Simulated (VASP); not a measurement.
A convergence study with VASP on Ni2H (atoms displaced from the space group 156 structure): a few settings are varied, all else stays as given below, so the limit is that of these other settings. The cell's lengths are 1 % over those of the tabulated start and one atom is moved, so it is off equilibrium.

```
Ni2H
1.0
    2.49574     0.00000     0.00000
   -1.24787     2.16138     0.00000
    0.00000     0.00000     4.15076
Ni H
2 1
Direct
  0.00000   0.00000   0.28870
  0.33333   0.66667   0.77057
  0.69095   0.33333   0.02474
```

Calculation: PBEsol GGA, VASP's PBE PAW potentials (set 64) (plane waves; VASP). The last row used: LREAL = Auto, 600 eV cut-off, 12×12×6 Γ-centred mesh, first-order Methfessel-Paxton smearing of 0.10 eV, potentials Ni H.

| setting | E (eV/atom) | pressure (GPa) | largest force (eV/Å) | moment (μB) | plane waves |
|---|---|---|---|---|---|
| ENCUT = 300, LREAL = .FALSE., PREC = Normal | (withheld) | (withheld) | 0.155 | 0.258 | 276 |
| ENCUT = 400, LREAL = .FALSE., PREC = Normal | -5.2457 | 2.95 | 0.147 | 0.247 | 417 |
| ENCUT = 500, LREAL = .FALSE., PREC = Normal | -5.2459 | 3.81 | 0.148 | 0.244 | 592 |
| ENCUT = 600, LREAL = .FALSE., PREC = Normal | -5.2460 | 3.79 | 0.148 | 0.244 | 768 |
| ENCUT = 300, LREAL = .FALSE., PREC = Accurate | (withheld) | (withheld) | 0.155 | 0.258 | 276 |
| ENCUT = 400, LREAL = .FALSE., PREC = Accurate | -5.2458 | 2.97 | 0.147 | 0.247 | 417 |
| ENCUT = 500, LREAL = .FALSE., PREC = Accurate | -5.2459 | 3.81 | 0.148 | 0.244 | 592 |
| ENCUT = 600, LREAL = .FALSE., PREC = Accurate | -5.2460 | 3.79 | 0.147 | 0.244 | 768 |
| ENCUT = 300, LREAL = Auto, PREC = Normal | -5.2493 | 2.71 | 0.155 | 0.258 | 276 |
| ENCUT = 400, LREAL = Auto, PREC = Normal | -5.2461 | 3.09 | 0.150 | 0.246 | 417 |
| ENCUT = 500, LREAL = Auto, PREC = Normal | -5.2457 | 3.77 | 0.148 | 0.244 | 592 |
| ENCUT = 600, LREAL = Auto, PREC = Normal | -5.2466 | 3.78 | 0.148 | 0.244 | 768 |
| ENCUT = 300, LREAL = Auto, PREC = Accurate | -5.2499 | 2.79 | 0.155 | 0.258 | 276 |
| ENCUT = 400, LREAL = Auto, PREC = Accurate | -5.2459 | 3.02 | 0.147 | 0.247 | 417 |
| ENCUT = 500, LREAL = Auto, PREC = Accurate | -5.2459 | 3.82 | 0.148 | 0.244 | 592 |
| ENCUT = 600, LREAL = Auto, PREC = Accurate | -5.2463 | 3.79 | 0.146 | 0.244 | 768 |

Fill in the missing entries.

- ENCUT = 300, LREAL = .FALSE., PREC = Accurate, E (eV/atom): -5.2498
- ENCUT = 300, LREAL = .FALSE., PREC = Accurate, pressure (GPa): 2.80
- ENCUT = 300, LREAL = .FALSE., PREC = Normal, E (eV/atom): -5.2496
- ENCUT = 300, LREAL = .FALSE., PREC = Normal, pressure (GPa): 2.77

The structure comes from a computed database's Ni2H entry; how it stands against other phases isn't given here. The cell was not relaxed at this level, atoms are displaced from their ideal sites.
